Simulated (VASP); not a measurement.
# BiSb (rocksalt type) (Fm-3m) in VASP: a series of runs, part 2 of 2

VASP 6.6.1. Earlier steps stand in the parts before.

### Step 3. Electric field gradients, PBE

This run uses another cell than the first one, of 32.67 Å³/atom.

INCAR reads:

```
ALGO = Normal
EDIFF = 1E-8
ENCUT = 400
GGA = PE
GGA_COMPAT = F
ISIF = 2
ISMEAR = -1
LASPH = T
LCHARG = F
LEFG = T
LREAL = F
LWAVE = F
NBANDS = 17
NELM = 120
PREC = Accurate
SIGMA = 0.05
```

KPOINTS reads:

```
k-points
0
Gamma
  10 10 10
```

POSCAR reads:

```
BiSb
1.0
    0.0000000000      3.1966778556      3.1966778556
    3.1966778556      0.0000000000      3.1966778556
    3.1966778556      3.1966778556      0.0000000000
Bi Sb
1 1
Direct
    0.0000000000      0.0000000000      0.0000000000
    0.5000000000      0.5000000000      0.5000000000
```

Potentials or basis: VASP PAW PBE potentials, release 64 (Bi_d, Sb).

The run is started by

```sh
$ cat potpaw_PBE.64/Bi_d/POTCAR potpaw_PBE.64/Sb/POTCAR > POTCAR
$ mpirun -np 1 vasp_std > vasp.out
```

OUTCAR:

```text
EDIFF = 1E-8
   ENCUT = 400
   GGA = PE
   ISIF = 2
   ISMEAR = -1
   LASPH = T
   LREAL = F
   NELM = 120
   PREC = Accurate

 ion  position               nearest neighbor table
   1  0.000  0.000  0.000-   2 3.20   2 3.20   2 3.20   2 3.20   2 3.20   2 3.20
   2  0.500  0.500  0.500-   1 3.20   1 3.20   1 3.20   1 3.20   1 3.20   1 3.20

  LATTYP: Found a face centered cubic cell.
 ALAT       =     6.3933557112

  Lattice vectors:

 A1 = (   0.0000000000,   3.1966778556,   3.1966778556)
 A2 = (   3.1966778556,   0.0000000000,   3.1966778556)
[... 692 lines left out ...]
  ---------------------------------------------------
  free  energy   TOTEN  =        -7.9543046866 eV

  energy  without entropy=       -7.9458351837  energy(sigma->0) =       -7.95006994

 Electric field gradients (V/A^2)
---------------------------------------------------------------------
 ion       V_xx      V_yy      V_zz      V_xy      V_xz      V_yz
---------------------------------------------------------------------
   1       0.000    -0.000    -0.000     0.002     0.002     0.002
   2       0.000     0.000    -0.000     0.000     0.000     0.000
---------------------------------------------------------------------

 Electric field gradients after diagonalization (V/A^2)
 (convention: |V_zz| > |V_xx| > |V_yy|)
----------------------------------------------------------------------
 ion       V_xx      V_yy      V_zz     asymmetry (V_yy - V_xx)/ V_zz
----------------------------------------------------------------------
   1      -0.002    -0.002     0.004       0.000
   2      -0.000    -0.000     0.000       0.000
----------------------------------------------------------------------

           NMR quadrupolar parameters

 Cq : quadrupolar parameter    Cq=e*Q*V_zz/h
 eta: asymmetry parameters     (V_yy - V_xx)/ V_zz
 Q  : nuclear electric quadrupole moment in mb (millibarn)
----------------------------------------------------------------------
 ion       Cq(MHz)       eta       Q (mb)
----------------------------------------------------------------------
   1       0.000       0.000       1.000
   2       0.000       0.000       1.000
----------------------------------------------------------------------
```

OSZICAR:

```text
N       E                     dE             d eps       ncg     rms          rms(c)
DAV:   1     0.136259394953E+03    0.13626E+03   -0.83142E+03  1614   0.949E+02
DAV:   2     0.732548704147E+00   -0.13553E+03   -0.13328E+03  1826   0.278E+02
DAV:   3    -0.777132039830E+01   -0.85039E+01   -0.84676E+01  1876   0.780E+01
DAV:   4    -0.797522622787E+01   -0.20391E+00   -0.20384E+00  1981   0.139E+01
DAV:   5    -0.798376366841E+01   -0.85374E-02   -0.85371E-02  2192   0.244E+00    0.200E+00
DAV:   6    -0.794974167580E+01    0.34022E-01   -0.16558E-01  2156   0.240E+00    0.107E+00
DAV:   7    -0.795291720686E+01   -0.31755E-02   -0.11900E-02  1850   0.618E-01    0.666E-01
DAV:   8    -0.795437665500E+01   -0.14594E-02   -0.22850E-03  1782   0.297E-01    0.113E-01
DAV:   9    -0.795429175101E+01    0.84904E-04   -0.26028E-04  1884   0.799E-02    0.458E-02
DAV:  10    -0.795430402773E+01   -0.12277E-04   -0.54674E-05  1816   0.474E-02    0.127E-02
DAV:  11    -0.795430489578E+01   -0.86805E-06   -0.25270E-06  2081   0.108E-02    0.189E-03
DAV:  12    -0.795430443179E+01    0.46399E-06   -0.42648E-07  1810   0.491E-03    0.162E-03
DAV:  13    -0.795430464485E+01   -0.21305E-06   -0.21353E-08  1927   0.114E-03    0.115E-04
DAV:  14    -0.795430467850E+01   -0.33653E-07   -0.41902E-09  1334   0.473E-04    0.129E-04
DAV:  15    -0.795430468936E+01   -0.10865E-07   -0.55576E-10   943   0.253E-04    0.967E-05
DAV:  16    -0.795430468657E+01    0.27899E-08   -0.14703E-10   876   0.119E-04
   1 F= -.79543047E+01 E0= -.79500699E+01  d E =-.846950E-02
```

stdout:

```text
POSCAR found type information on POSCAR BiSb
 POSCAR found :  2 types and       2 ions
 scaLAPACK will be used
 LDA part: xc-table for (Slater+PW92), standard interpolation
 POSCAR, INCAR and KPOINTS ok, starting setup
 FFT: planning ... GRIDC
 FFT: planning ... GRID_SOFT
 FFT: planning ... GRID
 WAVECAR not read
 entering main loop
ion   1

ion   2
```

Run time: 42 s. Hardware: 1 thread of Intel Xeon (Emerald Rapids), shared host; peak memory 0.19 GiB.

What came out:

```yaml
Free_energy: -7.9543 eV
Pressure: -0.1 GPa
Band_gap_on_the_k_mesh: zero (bands 10 and 11 overlap by 0.28 eV)
Largest_electric_field_gradient_by_atom: under 0.05 V/Å² on every atom
```

Levels at points of the mesh, in eV from the Fermi level:
| k point | band 7 | band 8 | band 9 | band 10 | band 11 | band 12 | band 13 | band 14 |
| --- | --- | --- | --- | --- | --- | --- | --- | --- |
| (0.00, 0.00, 0.00) | -5.97 | -1.39 | -1.39 | -1.39 | 3.23 | 3.23 | 3.23 | 5.20 |
| (0.50, 0.00, 0.00) | -9.36 | -0.30 | -0.30 | -0.28 | -0.25 | -0.25 | 0.23 | 8.46 |
| (0.50, 0.50, 0.00) | -7.94 | -5.07 | -3.17 | -3.17 | 2.61 | 5.10 | 5.10 | 7.00 |

Caveat: spin-orbit coupling is left out, which moves the levels of the heavy elements.

### Step 4. Electric field gradients, PBE (31.85 Å³/atom)

This run uses another cell than the first one, of 31.85 Å³/atom.

INCAR reads:

```
SYSTEM = BiSb
ALGO = Normal
EDIFF = 1E-8
ENCUT = 400
GGA = PE
GGA_COMPAT = .False.
ISIF = 2
ISMEAR = -1
LASPH = .True.
LCHARG = .False.
LEFG = .True.
LREAL = .False.
LWAVE = .False.
NBANDS = 17
NELM = 120
PREC = Accurate
SIGMA = 0.05
```

KPOINTS reads:

```
k-points
0
Gamma
  10 10 10
  0 0 0
```

POSCAR reads:

```
BiSb
1.0
    0.0000000000      3.1698137464      3.1698137464
    3.1698137464      0.0000000000      3.1698137464
    3.1698137464      3.1698137464      0.0000000000
Bi Sb
1 1
Direct
    0.0000000000      0.0000000000      0.0000000000
    0.5000000000      0.5000000000      0.5000000000
```

Potentials or basis: VASP PAW PBE potentials, release 64 (Bi_d, Sb).

The run is started by

```sh
$ cat potpaw_PBE.64/Bi_d/POTCAR potpaw_PBE.64/Sb/POTCAR > POTCAR
$ mpirun -np 1 vasp_std > vasp.out
```

OUTCAR:

```text
SYSTEM = BiSb
   EDIFF = 1E-8
   ENCUT = 400
   GGA = PE
   ISIF = 2
   ISMEAR = -1
   LASPH = .True.
   LREAL = .False.
   NELM = 120
   PREC = Accurate

 ion  position               nearest neighbor table
   1  0.000  0.000  0.000-   2 3.17   2 3.17   2 3.17   2 3.17   2 3.17   2 3.17
   2  0.500  0.500  0.500-   1 3.17   1 3.17   1 3.17   1 3.17   1 3.17   1 3.17

  LATTYP: Found a face centered cubic cell.
 ALAT       =     6.3396274928

  Lattice vectors:

 A1 = (   0.0000000000,   3.1698137464,   3.1698137464)
 A2 = (   3.1698137464,   0.0000000000,   3.1698137464)
 A3 = (   3.1698137464,   3.1698137464,   0.0000000000)

Analysis of symmetry for initial positions (statically):
=====================================================================
 Subroutine PRICEL returns:
 Original cell was already a primitive cell.

 Routine SETGRP: Setting up the symmetry group for a
 face centered cubic supercell.

[... 669 lines left out ...]
      direct lattice vectors                 reciprocal lattice vectors
     0.000000000  3.169813746  3.169813746    -0.157737975  0.157737975  0.157737975
     3.169813746  0.000000000  3.169813746     0.157737975 -0.157737975  0.157737975
     3.169813746  3.169813746  0.000000000     0.157737975  0.157737975 -0.157737975

 POSITION                                       TOTAL-FORCE (eV/Angst)
 -----------------------------------------------------------------------------------
      0.00000      0.00000      0.00000        -0.000000      0.000000     -0.000000
      3.16981      3.16981      3.16981         0.000000     -0.000000      0.000000
 -----------------------------------------------------------------------------------
    total drift:                               -0.000000      0.000000      0.000000

  FREE ENERGIE OF THE ION-ELECTRON SYSTEM (eV)
  ---------------------------------------------------
  free  energy   TOTEN  =        -7.9473639266 eV

  energy  without entropy=       -7.9390256276  energy(sigma->0) =       -7.94319478

 Electric field gradients (V/A^2)
---------------------------------------------------------------------
 ion       V_xx      V_yy      V_zz      V_xy      V_xz      V_yz
---------------------------------------------------------------------
   1      -0.000     0.000    -0.000     0.002     0.002     0.002
   2       0.000    -0.000     0.000     0.000     0.000     0.000
---------------------------------------------------------------------

 Electric field gradients after diagonalization (V/A^2)
 (convention: |V_zz| > |V_xx| > |V_yy|)
----------------------------------------------------------------------
 ion       V_xx      V_yy      V_zz     asymmetry (V_yy - V_xx)/ V_zz
----------------------------------------------------------------------
   1      -0.002    -0.002     0.005       0.000
   2      -0.000    -0.000     0.000       0.000
----------------------------------------------------------------------

           NMR quadrupolar parameters

 Cq : quadrupolar parameter    Cq=e*Q*V_zz/h
 eta: asymmetry parameters     (V_yy - V_xx)/ V_zz
 Q  : nuclear electric quadrupole moment in mb (millibarn)
----------------------------------------------------------------------
 ion       Cq(MHz)       eta       Q (mb)
----------------------------------------------------------------------
   1       0.000       0.000       1.000
   2       0.000       0.000       1.000
----------------------------------------------------------------------
```

OSZICAR:

```text
N       E                     dE             d eps       ncg     rms          rms(c)
DAV:   1     0.136124828220E+03    0.13612E+03   -0.83461E+03  1606   0.955E+02
DAV:   2     0.830694572109E+00   -0.13529E+03   -0.13286E+03  1859   0.278E+02
DAV:   3    -0.776433753650E+01   -0.85950E+01   -0.85516E+01  1989   0.782E+01
DAV:   4    -0.796630659323E+01   -0.20197E+00   -0.20186E+00  1927   0.138E+01
DAV:   5    -0.797537484587E+01   -0.90683E-02   -0.90679E-02  2288   0.253E+00    0.206E+00
DAV:   6    -0.794321020012E+01    0.32165E-01   -0.14644E-01  2098   0.235E+00    0.112E+00
DAV:   7    -0.794613845684E+01   -0.29283E-02   -0.11776E-02  1857   0.617E-01    0.673E-01
DAV:   8    -0.794742906533E+01   -0.12906E-02   -0.20638E-03  1770   0.287E-01    0.111E-01
DAV:   9    -0.794735267569E+01    0.76390E-04   -0.21735E-04  1881   0.776E-02    0.424E-02
DAV:  10    -0.794736331245E+01   -0.10637E-04   -0.49162E-05  1836   0.417E-02    0.106E-02
DAV:  11    -0.794736408621E+01   -0.77376E-06   -0.27882E-06  2037   0.835E-03    0.183E-03
DAV:  12    -0.794736370846E+01    0.37775E-06   -0.36893E-07  1756   0.440E-03    0.108E-03
DAV:  13    -0.794736387662E+01   -0.16816E-06   -0.14346E-08  1939   0.892E-04    0.103E-04
DAV:  14    -0.794736391899E+01   -0.42371E-07   -0.34138E-09  1188   0.528E-04    0.966E-05
DAV:  15    -0.794736392967E+01   -0.10679E-07   -0.44624E-10   933   0.226E-04    0.795E-05
DAV:  16    -0.794736392660E+01    0.30750E-08   -0.12358E-10   872   0.101E-04
   1 F= -.79473639E+01 E0= -.79431948E+01  d E =-.833830E-02
```

stdout:

```text
POSCAR found type information on POSCAR BiSb
 POSCAR found :  2 types and       2 ions
 scaLAPACK will be used
 LDA part: xc-table for (Slater+PW92), standard interpolation
 POSCAR, INCAR and KPOINTS ok, starting setup
 FFT: planning ... GRIDC
 FFT: planning ... GRID_SOFT
 FFT: planning ... GRID
 WAVECAR not read
 entering main loop
ion   1

ion   2
```

Run time: 43 s. Hardware: 1 thread of Intel Xeon (Emerald Rapids), shared host; peak memory 0.19 GiB.

What came out:

* Free energy: -7.9474 eV
* Pressure: 1.3 GPa
* Band gap on the k mesh: zero (bands 10 and 11 overlap by 0.31 eV)
* Largest electric field gradient by atom: under 0.05 V/Å² on every atom

Caveat: spin-orbit coupling is left out, which moves the levels of the heavy elements.

### Step 5. Overview

| cell | gap on the mesh (eV) | pressure (GPa) |
| --- | --- | --- |
| a = 4.595 Å, angles 60.0°, 2 atoms | none | -2.3 |
| a = 4.521 Å, angles 60.0°, 2 atoms | none | -0.1 |
| a = 4.483 Å, angles 60.0°, 2 atoms | none | 1.3 |

Alike in all rows: task electric field gradients; level PBE; potentials or basis VASP PAW PBE potentials, release 64 (Bi_d, Sb); no spin polarisation; k mesh 10 × 10 × 10; cutoff (eV) 400; smearing fermi-dirac 0.05 eV.

Caveats: spin-orbit coupling is left out, which moves the levels of the heavy elements.

Total energies depend on the potentials used, so only differences within one code and one set of settings carry meaning.
